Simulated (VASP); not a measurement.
# NdTe (P-6m2) in VASP: further runs

NdTe is run at these levels: PBE+U; tasks: single point.

All numbers are computed with VASP 6.6.1; they aren't measurements. Logs are shortened: lines on timing, memory, paths and dates and some standing lists are left out, and cuts for length are marked.

**1. The cell of the first run**

The structure is hexagonal, space group P-6m2 (No. 187). The conventional cell has a = 4.199 Å, b = 4.199 Å, c = 4.098 Å, α = 90.00°, β = 90.00°, γ = 120.00°. Within 4.2 Å of Nd (site symmetry -6m2) lie 6 Te at 3.17 Å and 8 Nd at 4.10 to 4.20 Å. Te (site symmetry -6m2) has 6 Nd at 3.17 Å and 8 Te at 4.10 to 4.20 Å within 4.2 Å.

**2. Single point, PBE+U, collinear spin**

INCAR reads:

```
ALGO = Normal
EDIFF = 1E-6
ENCUT = 600
GGA = PE
GGA_COMPAT = False
ISIF = 2
ISMEAR = 0
ISPIN = 2
LASPH = True
LCHARG = False
LDAU = True
LDAUJ = 0.9 0
LDAUL = 3 -1
LDAUPRINT = 1
LDAUTYPE = 1
LDAUU = 3 0
LMAXMIX = 6
LORBIT = 11
LREAL = False
LWAVE = False
MAGMOM = 3.85 -0.05
NBANDS = 21
NELM = 200
PREC = Accurate
SIGMA = 0.05
```

KPOINTS reads:

```
k-points
0
Gamma
  5 5 5
```

POSCAR reads:

```
NdTe
1.0
    4.1985601200      0.0000000000      0.0000000000
   -2.0992800600      3.6360597300      0.0000000000
    0.0000000000      0.0000000000      4.0975866700
Nd Te
1 1
Direct
    0.0000000000      0.0000000000      0.0000000000
    0.6666666667      0.3333333333      0.5000000000
```

Potentials or basis: VASP PAW PBE potentials, release 64 (Nd, Te).

Launch:

```sh
$ cat potpaw_PBE.64/Nd/POTCAR potpaw_PBE.64/Te/POTCAR > POTCAR
$ mpirun -np 1 vasp_std > vasp.out
```

OUTCAR:

```text
EDIFF = 1E-6
   ENCUT = 600
   GGA = PE
   ISIF = 2
   ISMEAR = 0
   ISPIN = 2
   LASPH = True
   LORBIT = 11
   LREAL = False
   NELM = 200
   PREC = Accurate

 ion  position               nearest neighbor table
   1  0.000  0.000  0.000-   2 3.17   2 3.17   2 3.17   2 3.17   2 3.17   2 3.17
   2  0.667  0.333  0.500-   1 3.17   1 3.17   1 3.17   1 3.17   1 3.17   1 3.17

  LATTYP: Found a hexagonal cell.
 ALAT       =     4.1985601200
 C/A-ratio  =     0.9759504575

  Lattice vectors:

 A1 = (   4.1985601200,   0.0000000000,   0.0000000000)
 A2 = (  -2.0992800600,   3.6360597300,   0.0000000000)
 A3 = (   0.0000000000,   0.0000000000,   4.0975866700)

Analysis of symmetry for initial positions (statically):
=====================================================================
 Subroutine PRICEL returns:
 Original cell was already a primitive cell.

 Routine SETGRP: Setting up the symmetry group for a
 hexagonal supercell.

 Subroutine GETGRP returns: Found 12 space group operations
 (whereof 12 operations were pure point group operations)
 out of a pool of 24 trial point group operations.

The static configuration has the point symmetry D_3h.

Analysis of symmetry for dynamics (positions and initial velocities):
=====================================================================
 Subroutine PRICEL returns:
 Original cell was already a primitive cell.

 Routine SETGRP: Setting up the symmetry group for a
 hexagonal supercell.

 Subroutine GETGRP returns: Found 12 space group operations
 (whereof 12 operations were pure point group operations)
 out of a pool of 24 trial point group operations.

The dynamic configuration has the point symmetry D_3h.

Analysis of structural, dynamic, and magnetic symmetry:
=====================================================================
 Subroutine PRICEL returns:
 Original cell was already a primitive cell.

 Routine SETGRP: Setting up the symmetry group for a
 hexagonal supercell.

 Subroutine GETGRP returns: Found 12 space group operations
 (whereof 12 operations were pure point group operations)
 out of a pool of 24 trial point group operations.

The overall configuration has the point symmetry D_3h.

 Subroutine INISYM returns: Found 12 space group operations
 (whereof 12 operations are pure point group operations),
 and found     1 'primitive' translations

----------------------------------------------------------------------------------------

                                     Primitive cell

  volume of cell :      62.5546

  direct lattice vectors                    reciprocal lattice vectors
     4.198560120  0.000000000  0.000000000     0.238176892  0.137511492  0.000000000
    -2.099280060  3.636059730  0.000000000     0.000000000  0.275022985  0.000000000
     0.000000000  0.000000000  4.097586670     0.000000000  0.000000000  0.244046089

  length of vectors
     4.198560120  4.198560126  4.097586670     0.275022985  0.275022985  0.244046089

[... 114 lines left out ...]

 onsite density matrix

spin component  1

  0.0195  0.0000  0.0000  0.0000 -0.0000 -0.0000 -0.0000
  0.0000  0.1052 -0.0000 -0.0000 -0.0000 -0.0000 -0.0000
  0.0000 -0.0000  0.9709 -0.0000  0.0000 -0.0000  0.0000
  0.0000 -0.0000 -0.0000  0.0050  0.0000  0.0000  0.0000
 -0.0000 -0.0000  0.0000  0.0000  0.9709 -0.0000  0.0000
 -0.0000 -0.0000 -0.0000  0.0000 -0.0000  0.1052  0.0000
 -0.0000 -0.0000  0.0000  0.0000  0.0000  0.0000  0.9729

spin component  2

  0.0027  0.0000  0.0000  0.0000  0.0000 -0.0000  0.0000
  0.0000  0.0078  0.0000 -0.0000 -0.0000  0.0000  0.0000
  0.0000  0.0000  0.0029  0.0000 -0.0000  0.0000  0.0000
  0.0000 -0.0000  0.0000  0.0028 -0.0000  0.0000  0.0000
  0.0000 -0.0000 -0.0000 -0.0000  0.0029  0.0000  0.0000
 -0.0000  0.0000  0.0000  0.0000  0.0000  0.0078 -0.0000
  0.0000  0.0000  0.0000  0.0000  0.0000 -0.0000  0.0015

 occupancies and eigenvectors

  o =  0.0015  v =  0.0000  0.0000  0.0000  0.0000  0.0000  0.0000  0.0000 -0.0000 -0.0000 -0.0000 -0.0000 -0.0000  0.0000  1.0000      0.0000  0.0000  0.0000  0.0000  0.0000  0.0000  0.0000  0.0000  0.0000  0.0000  0.0000  0.0000  0.0000  0.0000
  o =  0.0027  v =  0.0000  0.0000  0.0000  0.0000  0.0000  0.0000  0.0000  1.0000 -0.0000 -0.0000  0.0000 -0.0000  0.0000  0.0000      0.0000  0.0000  0.0000  0.0000  0.0000  0.0000  0.0000  0.0000  0.0000  0.0000  0.0000  0.0000  0.0000  0.0000
  o =  0.0028  v =  0.0000  0.0000  0.0000  0.0000  0.0000  0.0000  0.0000  0.0000 -0.0000  0.0000 -1.0000 -0.0000  0.0000 -0.0000      0.0000  0.0000  0.0000  0.0000  0.0000  0.0000  0.0000  0.0000  0.0000  0.0000  0.0000  0.0000  0.0000  0.0000
  o =  0.0029  v =  0.0000  0.0000  0.0000  0.0000  0.0000  0.0000  0.0000  0.0000  0.0000  0.0000 -0.0000  1.0000 -0.0000  0.0000      0.0000  0.0000  0.0000  0.0000  0.0000  0.0000  0.0000  0.0000  0.0000  0.0000  0.0000  0.0000  0.0000  0.0000
  o =  0.0029  v =  0.0000  0.0000  0.0000  0.0000  0.0000  0.0000  0.0000 -0.0000 -0.0000 -1.0000 -0.0000  0.0000  0.0000 -0.0000      0.0000  0.0000  0.0000  0.0000  0.0000  0.0000  0.0000  0.0000  0.0000  0.0000  0.0000  0.0000  0.0000  0.0000
  o =  0.0050  v = -0.0000  0.0000  0.0000  1.0000 -0.0000 -0.0000  0.0000  0.0000  0.0000  0.0000  0.0000  0.0000  0.0000  0.0000      0.0000  0.0000  0.0000  0.0000  0.0000  0.0000  0.0000  0.0000  0.0000  0.0000  0.0000  0.0000  0.0000  0.0000
  o =  0.0078  v =  0.0000  0.0000  0.0000  0.0000  0.0000  0.0000  0.0000  0.0000  0.9504 -0.0000 -0.0000 -0.0000 -0.3109  0.0000      0.0000  0.0000  0.0000  0.0000  0.0000  0.0000  0.0000  0.0000  0.0000  0.0000  0.0000  0.0000  0.0000  0.0000
  o =  0.0078  v =  0.0000  0.0000  0.0000  0.0000  0.0000  0.0000  0.0000 -0.0000 -0.3109  0.0000 -0.0000 -0.0000 -0.9504  0.0000      0.0000  0.0000  0.0000  0.0000  0.0000  0.0000  0.0000  0.0000  0.0000  0.0000  0.0000  0.0000  0.0000  0.0000
  o =  0.0195  v =  1.0000 -0.0000 -0.0000  0.0000  0.0000  0.0000  0.0000  0.0000  0.0000  0.0000  0.0000  0.0000  0.0000  0.0000      0.0000  0.0000  0.0000  0.0000  0.0000  0.0000  0.0000  0.0000  0.0000  0.0000  0.0000  0.0000  0.0000  0.0000
  o =  0.1052  v = -0.0000 -0.4279 -0.0000  0.0000 -0.0000  0.9038 -0.0000  0.0000  0.0000  0.0000  0.0000  0.0000  0.0000  0.0000      0.0000  0.0000  0.0000  0.0000  0.0000  0.0000  0.0000  0.0000  0.0000  0.0000  0.0000  0.0000  0.0000  0.0000
  o =  0.1052  v = -0.0000 -0.9038  0.0000 -0.0000 -0.0000 -0.4279 -0.0000  0.0000  0.0000  0.0000  0.0000  0.0000  0.0000  0.0000      0.0000  0.0000  0.0000  0.0000  0.0000  0.0000  0.0000  0.0000  0.0000  0.0000  0.0000  0.0000  0.0000  0.0000
  o =  0.9709  v =  0.0000  0.0000  0.0000 -0.0000 -1.0000 -0.0000  0.0000  0.0000  0.0000  0.0000  0.0000  0.0000  0.0000  0.0000      0.0000  0.0000  0.0000  0.0000  0.0000  0.0000  0.0000  0.0000  0.0000  0.0000  0.0000  0.0000  0.0000  0.0000
  o =  0.9709  v = -0.0000 -0.0000 -1.0000  0.0000 -0.0000  0.0000  0.0000  0.0000  0.0000  0.0000  0.0000  0.0000  0.0000  0.0000      0.0000  0.0000  0.0000  0.0000  0.0000  0.0000  0.0000  0.0000  0.0000  0.0000  0.0000  0.0000  0.0000  0.0000
  o =  0.9729  v =  0.0000  0.0000 -0.0000 -0.0000 -0.0000 -0.0000 -1.0000  0.0000  0.0000  0.0000  0.0000  0.0000  0.0000  0.0000      0.0000  0.0000  0.0000  0.0000  0.0000  0.0000  0.0000  0.0000  0.0000  0.0000  0.0000  0.0000  0.0000  0.0000

 number of electron      20.0000000 magnetization       3.7924642

 Free energy of the ion-electron system (eV)
  ---------------------------------------------------
  ext. energy  EPLUGINS =         0.00000000
  ---------------------------------------------------
  free energy    TOTEN  =       -12.97012921 eV

  energy without entropy =      -12.96263288  energy(sigma->0) =      -12.96638104

 E-fermi :   6.5091     XC(G=0):  -9.8066

 val. band max:        6.4199688419   @ k =   0.2000  -0.0000   0.0000
 cond. band min:       6.5128186957   @ k =   0.4000   0.2000   0.2000
 fundamental gap:      0.0928498538
 Fermi energy:         6.5090900610

 spin component 1

 k-point     1 :       0.0000    0.0000    0.0000
  band No.  band energies     occupation
      1     -31.6176      1.00000
      2     -12.7469      1.00000
      3     -12.7469      1.00000
      4     -12.6357      1.00000
      5      -5.6576      1.00000
      6       2.9982      1.00000
[... 349 lines left out ...]
     20      10.9574      0.00000
     21      11.7698      0.00000
 Fermi energy:         6.5090900610

 spin component 2

 k-point     1 :       0.0000    0.0000    0.0000
  band No.  band energies     occupation
      1     -30.0702      1.00000
      2     -11.5631      1.00000
      3     -11.5631      1.00000
      4     -11.4139      1.00000
      5      -5.6227      1.00000
      6       4.3620      1.00000
[... 349 lines left out ...]
     20      11.5480      0.00000
     21      12.4760      0.00000

------------------------ aborting loop because EDIFF is reached ----------------------------------------

  FORCE on cell =-STRESS in cart. coord.  units (eV):
  Direction    XX          YY          ZZ          XY          YZ          ZX
  --------------------------------------------------------------------------------------
  -------------------------------------------------------------------------------------
  Total        1.2418381      1.2418381      1.5839654      0.0000000      0.0000000      0.0000000
  in kB       31.8065095     31.8065096     40.5692278      0.0000000      0.0000000      0.0000000
  external PRESSURE =      34.7274156 kB  Pullay stress =       0.0000000 kB

 VOLUME and BASIS-vectors are now :
 -----------------------------------------------------------------------------
  energy-cutoff  :      600.00
  volume of cell :       62.55
      direct lattice vectors                 reciprocal lattice vectors
     4.198560120  0.000000000  0.000000000     0.238176892  0.137511492  0.000000000
    -2.099280060  3.636059730  0.000000000     0.000000000  0.275022985  0.000000000
     0.000000000  0.000000000  4.097586670     0.000000000  0.000000000  0.244046089

 POSITION                                       TOTAL-FORCE (eV/Angst)
 -----------------------------------------------------------------------------------
      0.00000      0.00000      0.00000        -0.000000      0.000000      0.000000
      2.09928      1.21202      2.04879         0.000000     -0.000000      0.000000
 -----------------------------------------------------------------------------------
    total drift:                               -0.000000      0.000000     -0.000000

  FREE ENERGIE OF THE ION-ELECTRON SYSTEM (eV)
  ---------------------------------------------------
  free  energy   TOTEN  =       -12.9701292076 eV

  energy  without entropy=      -12.9626328800  energy(sigma->0) =      -12.96638104

 total charge

# of ion       s       p       d       f       tot
--------------------------------------------------
    1        1.979   5.399   0.552   3.174  11.104
    2        1.341   2.137   0.029   0.000   3.507
--------------------------------------------------
tot          3.320   7.536   0.580   3.174  14.611

 magnetization (x)

# of ion       s       p       d       f       tot
--------------------------------------------------
    1       -0.009  -0.106   0.182   3.118   3.185
    2       -0.005  -0.053   0.012   0.000  -0.046
--------------------------------------------------
tot         -0.014  -0.159   0.194   3.118   3.139
```

Wall time 2.7 min (1 thread of Intel Xeon (Emerald Rapids), shared host); peak memory 0.28 GiB.

What came out:

```
Free energy                                           : -12.9701 eV
Pressure                                              : 3.5 GPa
Net moment                                            : 3.79 μB per cell
Site moments                                          : Nd +3.19; Te -0.05 μB
Valence electrons inside the program's atomic spheres : Nd 11.10; Te 3.51
```

Eigenvalues of the final occupation matrices:
| site | spin | trace | eigenvalues |
| --- | --- | --- | --- |
| site 1 f | 1 | 3.15 | 0.01 0.02 0.11 0.11 0.97 0.97 0.97 |
| site 1 f | 2 | 0.03 | 0.00 0.00 0.00 0.00 0.00 0.01 0.01 |

Caveat: the magnetic or orbital state may not be the lowest; the cell stands under pressure; spin-orbit coupling is left out, which moves the levels of the heavy elements.

**3. Single point, PBE+U, collinear spin, ferromagnetic start**

INCAR reads:

```
SYSTEM = NdTe
ALGO     = Normal         ! electronic algorithm
EDIFF    = 1E-6           ! SCF threshold, eV
ENCUT    = 600            ! plane-wave cutoff, eV
GGA      = PE             ! functional
GGA_COMPAT= .FALSE.      
ISIF     = 2              ! what is computed and relaxed
ISMEAR   = 0              ! smearing method
ISPIN    = 2              ! spin polarisation
LASPH    = .TRUE.         ! aspherical terms in the spheres
LCHARG   = .FALSE.        ! write CHGCAR
LDAU     = .TRUE.         ! DFT+U
LDAUJ    = 0.9 0        
LDAUL    = 3 -1           ! shell
LDAUPRINT= 1            
LDAUTYPE = 1            
LDAUU    = 3 0            ! U, eV
LMAXMIX  = 6              ! l up to which the mixer works
LORBIT   = 11             ! projections on sites
LREAL    = .FALSE.        ! projectors in reciprocal space
LWAVE    = .FALSE.        ! write WAVECAR
MAGMOM   = 4.4 0          ! initial moments
NBANDS   = 21             ! bands
NELM     = 200            ! most SCF steps
PREC     = Accurate       ! precision mode
SIGMA    = 0.05           ! smearing width, eV
```

KPOINTS reads:

```
k-points
0
G
  5 5 5
  0 0 0
```

POSCAR is that of step 2.

Potentials or basis: VASP PAW PBE potentials, release 64 (Nd, Te).

Launch:

```sh
$ cat potpaw_PBE.64/Nd/POTCAR potpaw_PBE.64/Te/POTCAR > POTCAR
$ mpirun -np 1 vasp_std > vasp.out
```

Run time: 1.8 min. Hardware: 1 thread of Intel Xeon (Emerald Rapids), shared host; peak memory 0.27 GiB.

The run converged. Its results:

- Free energy: -12.9701 eV
- Pressure: 3.4 GPa
- Net moment: 3.79 μB per cell
- Site moments: Nd +3.18; Te -0.05 μB
- Valence electrons inside the program's atomic spheres: Nd 11.10; Te 3.51

Stress tensor (GPa, compression positive):
```
3.09 0.00 0.00
0.00 3.09 0.00
0.00 0.00 3.94
```

Levels at points of the mesh, in eV from the Fermi level:
Spin up:
| k point | band 8 | band 9 | band 10 | band 11 | band 12 | band 13 | band 14 | band 15 | band 16 | band 17 |
| --- | --- | --- | --- | --- | --- | --- | --- | --- | --- | --- |
| (0.00, 0.00, 0.00) | -3.21 | -2.23 | -2.23 | -1.75 | -1.33 | 0.01 | 0.01 | 0.32 | 1.97 | 2.09 |
Spin down:
```tsv
k point	band 4	band 5	band 6	band 7	band 8	band 9	band 10	band 11	band 12	band 13
(0.00, 0.00, 0.00)	-17.92	-12.13	-2.15	-2.15	-1.65	-0.53	0.90	1.45	1.45	2.15
```

Eigenvalues of the final occupation matrices:
```
    site  spin  trace                         eigenvalues
site 1 f     1   3.15  0.01 0.02 0.10 0.10 0.97 0.97 0.97
site 1 f     2   0.03  0.00 0.00 0.00 0.00 0.00 0.01 0.01
```

Caveat: the magnetic or orbital state may not be the lowest; the cell stands under pressure; spin-orbit coupling is left out, which moves the levels of the heavy elements.
